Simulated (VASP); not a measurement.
Given:

```yaml
crystal:
  lattice:
    - [0.00000, 3.30729, 3.30729]
    - [3.30729, 0.00000, 3.30729]
    - [3.30729, 3.30729, 0.00000]
  atoms:
    - { symbol: Sr, position: [0.00000, 0.00000, 0.00000] }
    - { symbol: Te, position: [0.50000, 0.50000, 0.50000] }
```

Computed with PBEsol GGA, VASP's PBE PAW potentials (set 64) (plane waves; VASP 6.6.1). Settings: 480 eV cut-off, 6×6×6 Γ-centred mesh, Gaussian smearing of 0.050 eV, potentials Sr_sv Te.

Unless said otherwise, spin-orbit coupling is left out, though it shifts the bands of the heavy elements here.

Each row applies one change to this cell, which was relaxed at other settings and keeps the small stress of the first row; at a fixed cut-off the stress holds a Pulay part, so it need not integrate to ΔE exactly. Stress is in GPa, positive when the cell is compressed; gaps are those on the k-mesh, and 0.00 means metallic.

```
change                                    ΔE (meV/atom)    σxx    σyy    σzz  largest shear component, with its sign (GPa)  largest force (eV/Å)  gap (eV)
----------------------------------------  -------------  -----  -----  -----  --------------------------------------------  --------------------  --------
none                                                0.0   0.01   0.01   0.01                                          0.00                 0.000      1.55
uniaxial strain of -3.0 % along z                     …      …      …      …                                             …                     …         …
biaxial strain of -4.0 % in the yz plane              …      …      …      …                                             …                     …         …
biaxial strain of +1.5 % in the xz plane            4.5  -1.30  -0.30  -1.30                                          0.00                 0.000      1.62
uniaxial strain of +0.5 % along y                   0.2  -0.04  -0.41  -0.04                                          0.00                 0.000      1.56
uniaxial strain of +3.0 % along z                   7.5  -0.29  -0.29  -2.12                                          0.00                 0.000      1.62
biaxial strain of -3.0 % in the xy plane           22.4   3.57   3.57   0.65                                          0.00                 0.000      1.35
shear strain γ_xz = -1.0 %                          0.2   0.01   0.01   0.01                                          0.15                 0.000      1.53
```

### Question
Complete the blanks.

### Answer

- biaxial strain of -4.0 % in the yz plane, ΔE (meV/atom): 41.3
- biaxial strain of -4.0 % in the yz plane, σxx: 0.86
- biaxial strain of -4.0 % in the yz plane, σyy: 5.09
- biaxial strain of -4.0 % in the yz plane, σzz: 5.09
- biaxial strain of -4.0 % in the yz plane, largest shear component, with its sign (GPa): 0.00
- biaxial strain of -4.0 % in the yz plane, largest force (eV/Å): 0.000
- biaxial strain of -4.0 % in the yz plane, gap (eV): 1.27
- uniaxial strain of -3.0 % along z, ΔE (meV/atom): 10.2
- uniaxial strain of -3.0 % along z, σxx: 0.33
- uniaxial strain of -3.0 % along z, σyy: 0.33
- uniaxial strain of -3.0 % along z, σzz: 3.16
- uniaxial strain of -3.0 % along z, largest shear component, with its sign (GPa): 0.00
- uniaxial strain of -3.0 % along z, largest force (eV/Å): 0.000
- uniaxial strain of -3.0 % along z, gap (eV): 1.42

Failed runs are left out, and for metals the shear rows, which the mesh's noise covers.

The compound is SrTe in the rock salt structure.
